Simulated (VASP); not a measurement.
Energy against volume of IrO2 (rutile). Calculation: RPBE GGA, VASP's PBE PAW potentials (set 64) (plane waves; VASP). Settings: 520 eV cut-off, 7×7×10 Γ-centred mesh, first-order Methfessel-Paxton smearing of 0.10 eV, potentials Ir O.

Shape and ions are relaxed at each volume.

```json
[
 {"V (Å³/atom)": "10.841", "E (eV/atom)": "-6.54592"},
 {"V (Å³/atom)": "11.176", "E (eV/atom)": "-6.55474"},
 {"V (Å³/atom)": "11.511", "E (eV/atom)": "-6.54809"},
 {"V (Å³/atom)": "11.847", "E (eV/atom)": "-6.52853"}
]
```

Fit these four points and predict the energy of the run at 10.505 Å³/atom.

A cubic in V^(−2/3), the third-order Birch-Murnaghan form, passes through the four points with V0 = 11.19 Å³/atom and B0 = 245 GPa, and gives -6.5184 eV/atom there. The run gave -6.5187 eV/atom, -0.3 meV/atom from the fit; all five points give B0 = 244 GPa.

The compound is IrO2 in the rutile structure. It was relaxed first, which changed the volume by +5 %.
